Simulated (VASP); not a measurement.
Level of theory: revPBE GGA, VASP's PBE PAW potentials (set 64) (plane waves; VASP).

A VASP calculation is set up with these files.

INCAR:
```
GGA = RE   # revPBE
SIGMA = 0.05   # width (eV)
NELM = 100
LMAXMIX = 4   # l cut-off of mixed one-centre charges
SYSTEM = TiB2
ENCUT = 520   # plane-wave cut-off (eV)
LWAVE = F
ICHARG = 11   # fixed density
EDIFF = 1E-7   # SCF stop (eV)
LCHARG = F
LREAL = F
ISMEAR = 0   # Gaussian
ALGO = Normal   # blocked Davidson
LASPH = T   # aspherical one-centre terms
LORBIT = 11
PREC = Accurate
```

KPOINTS:
```
k-points along high-symmetry lines
10
Line-mode
Reciprocal
  0.000000   0.000000   0.000000 ! GAMMA
 -0.000000   0.500000   0.000000 ! M

 -0.000000   0.500000   0.000000 ! M
 -0.333333   0.666667   0.000000 ! K

 -0.333333   0.666667   0.000000 ! K
  0.000000   0.000000   0.000000 ! GAMMA

  0.000000   0.000000   0.000000 ! GAMMA
  0.000000   0.000000   0.500000 ! A

  0.000000   0.000000   0.500000 ! A
 -0.000000   0.500000   0.500000 ! L

 -0.000000   0.500000   0.500000 ! L
 -0.333333   0.666667   0.500000 ! H

 -0.333333   0.666667   0.500000 ! H
  0.000000   0.000000   0.500000 ! A

 -0.000000   0.500000   0.500000 ! L
 -0.000000   0.500000   0.000000 ! M

 -0.333333   0.666667   0.500000 ! H
 -0.333333   0.666667   0.000000 ! K
```

**POSCAR**
```
TiB2
1
    1.5222162656    -2.6365559390     0.0000000000
    1.5222162656     2.6365559390     0.0000000000
    0.0000000000    -0.0000000000     3.2450403428
Ti B
1 2
Direct
  0.0000000000   0.0000000000   1.0000000000
  0.3333330000   0.6666670000   0.5000000000
  0.6666670000   0.3333330000   0.5000000000
```

POTCAR, in this order: Ti_sv B (PBE.64 set). Program: vasp_std. Read from the step before: CHGCAR.

The resulting files:

File OUTCAR:
```
 ion  position               nearest neighbor table
   1  0.000  0.000  0.000-   2 2.39   3 2.39   2 2.39   3 2.39   3 2.39   3 2.39   2 2.39   2 2.39
                             3 2.39   3 2.39   2 2.39   2 2.39
   2  0.333  0.667  0.500-   3 1.76   3 1.76   3 1.76   1 2.39   1 2.39   1 2.39   1 2.39   1 2.39
                             1 2.39
   3  0.667  0.333  0.500-   2 1.76   2 1.76   2 1.76   1 2.39   1 2.39   1 2.39   1 2.39   1 2.39
                             1 2.39
  LATTYP: Found a hexagonal cell.
 ALAT       =     3.0444325545
 C/A-ratio  =     1.0658933265
 Subroutine PRICEL returns:
 Original cell was already a primitive cell.
 Subroutine GETGRP returns: Found 24 space group operations
The static configuration has the point symmetry D_6h.
The dynamic configuration has the point symmetry D_6h.
 Subroutine INISYM returns: Found 24 space group operations
   k-points           NKPTS =     90   k-points in BZ     NKDIM =     90   number of bands    NBANDS=     13
   number of dos      NEDOS =    301   number of ions     NIONS =      3
   total plane-waves  NPLWV =  13824
   dimension x,y,z NGX =    24 NGY =   24 NGZ =   24
   dimension x,y,z NGXF=    48 NGYF=   48 NGZF=   48
   ions per type =               1   2
   PREC   = accura    normal or accurate (medium, high low for compatibility)
   ISTART =      0    job   : 0-new  1-cont  2-samecut
   ICHARG =     11    charge: 1-file 2-atom 10-const
   ISPIN  =      1    spin polarized calculation?
   LNONCOLLINEAR =      F non collinear calculations
   LSORBIT =      F    spin-orbit coupling
   INIWAV =      1    electr: 0-lowe 1-rand  2-diag
   ENCUT  =  520.0 eV  38.22 Ry    6.18 a.u.   5.66  5.66  6.03*2*pi/ulx,y,z
   NELM   =    100;   NELMIN=  2; NELMDL= -5     # of ELM steps
   EDIFF  = 0.1E-06   stopping-criterion for ELM
   LREAL  =      F    real-space projection
   NLSPLINE    = F    spline interpolate recip. space projectors
   LMAXMIX     =    4 max onsite mixed and CHGCAR
   VOSKOWN=      0    Vosko Wilk Nusair interpolation
   EDIFFG = 0.1E-05   stopping-criterion for IOM
   NSW    =      0    number of steps for IOM
   NBLOCK =      1;   KBLOCK =      1    inner block; outer block
   IBRION =     -1    ionic relax: 0-MD 1-quasi-New 2-CG
   NFREE  =      0    steps in history (QN), initial steepest desc. (CG)
   ISIF   =      2    stress and relaxation
   ISYM   =      2    0-nonsym 1-usesym 2-fastsym
   TEIN   =    0.0    initial temperature
   TEBEG  =    0.0;   TEEND  =   0.0 temperature during run
   SMASS  =  -3.00    Nose mass-parameter (am)
   PSTRESS=    0.0 pullay stress
   NELECT =      18.0000    total number of electrons
   EFERMI =   0.00;   METHOD = LEGACY
   ISMEAR =     0;   SIGMA  =   0.05  broadening in eV -4-tet -1-fermi 0-gaus
   IALGO  =     38    algorithm
   LDIAG  =      T    sub-space diagonalisation (order eigenvalues)
   IMIX   =      4    mixing-type and parameters
     AMIX     =   0.40;   BMIX     =  1.00
     AMIX_MAG =   1.60;   BMIX_MAG =  1.00
     AMIN     =   0.10
   GGA     = RE    functional components
   VOSKOWN =     0    Vosko Wilk Nusair interpolation
   LHFCALC =     F    Hartree Fock is set to
   LHFONE  =     F    Hartree Fock one center treatment
   AEXX    =    0.0000 exact exchange contribution
   IVDW    =     0    specifies the selected vdW correction
   LEPSILON=     F    determine dielectric tensor
   LRPA    =     F    only Hartree local field effects (RPA)
  energy-cutoff  :      520.00
  volume of cell :       26.05
      direct lattice vectors                 reciprocal lattice vectors
     1.522216266 -2.636555939  0.000000000     0.328468439 -0.189641340  0.000000000
     1.522216266  2.636555939  0.000000000     0.328468439  0.189641340  0.000000000
     0.000000000  0.000000000  3.245040343     0.000000000  0.000000000  0.308162579
 k-point     1 :   0.0000 0.0000 0.0000  plane waves:     721
 k-point     2 :   0.0000 0.0556 0.0000  plane waves:     717
 k-point     3 :   0.0000 0.1111 0.0000  plane waves:     702
 k-point     4 :   0.0000 0.1667 0.0000  plane waves:     704
 k-point     5 :   0.0000 0.2222 0.0000  plane waves:     702
...
```

**OSZICAR**
```
       N       E                     dE             d eps       ncg     rms          rms(c)
DAV:   1     0.124531229345E+03    0.12453E+03   -0.95182E+03  2340   0.161E+03
DAV:   2    -0.137543524708E+02   -0.13829E+03   -0.13442E+03  2405   0.388E+02
DAV:   3    -0.224005870627E+02   -0.86462E+01   -0.83581E+01  3535   0.899E+01
DAV:   4    -0.226292758188E+02   -0.22869E+00   -0.22830E+00  2709   0.133E+01
DAV:   5    -0.226360735674E+02   -0.67977E-02   -0.67972E-02  3380   0.206E+00
DAV:   6    -0.226361794739E+02   -0.10591E-03   -0.10591E-03  2733   0.213E-01
DAV:   7    -0.226361824740E+02   -0.30001E-05   -0.29985E-05  3454   0.284E-02
DAV:   8    -0.226361825409E+02   -0.66951E-07   -0.67200E-07  2212   0.314E-03
   1 F= -.22636183E+02 E0= -.22635679E+02  d E =-.100619E-02
```

File OUTCAR:
```
 val. band max:        9.8441105871   @ k =   0.0000   0.1111   0.5000

 cond. band min:       9.9058231835   @ k =  -0.1481   0.5741   0.0000



 k-point     1 :       0.0000    0.0000    0.0000
  band No.  band energies     occupation
      1     -47.1700      2.00000
      2     -23.4699      2.00000
      3     -23.1622      2.00000
      4     -23.1622      2.00000
      5      -3.5593      2.00000
      6       7.3545      2.00000
      7       7.3546      2.00000
      8       7.5860      2.00000
      9       7.8434      2.00000
     10      11.7728      0.00000
     11      11.7728      0.00000
     12      13.5163      0.00000
     13      13.5164      0.00000

 k-point     2 :       0.0000    0.0556    0.0000
  band No.  band energies     occupation
      1     -47.1685      2.00000
      2     -23.4680      2.00000
      3     -23.1740      2.00000
      4     -23.1649      2.00000
      5      -3.5003      2.00000
      6       7.1778      2.00000
      7       7.3432      2.00000
      8       7.5393      2.00000
      9       7.8735      2.00000
     10      11.7553      0.00000
     11      11.8748      0.00000
     12      13.2562      0.00000
     13      13.2941      0.00000

 k-point     3 :       0.0000    0.1111    0.0000
  band No.  band energies     occupation
      1     -47.1642      2.00000
      2     -23.4623      2.00000
      3     -23.2079      2.00000
      4     -23.1726      2.00000
      5      -3.3247      2.00000
      6       6.6850      2.00000
      7       7.3059      2.00000
      8       7.4171      2.00000
      9       7.9582      2.00000
     10      11.7053      0.00000
     11      12.1544      0.00000
     12      12.7465      0.00000
     13      12.9007      0.00000

 k-point     4 :       0.0000    0.1667    0.0000
  band No.  band energies     occupation
      1     -47.1575      2.00000
      2     -23.4537      2.00000
      3     -23.2594      2.00000
      4     -23.1844      2.00000
...
```

The density is held fixed in this step, so its total energy and stress have no physical meaning.

The compound is TiB2 in the AlB2 type structure. It is a metal: the printed "val. band max" and "cond. band min" are only levels just below and above the Fermi level at the sampled k-points, and their difference is not a band gap. It was relaxed first.
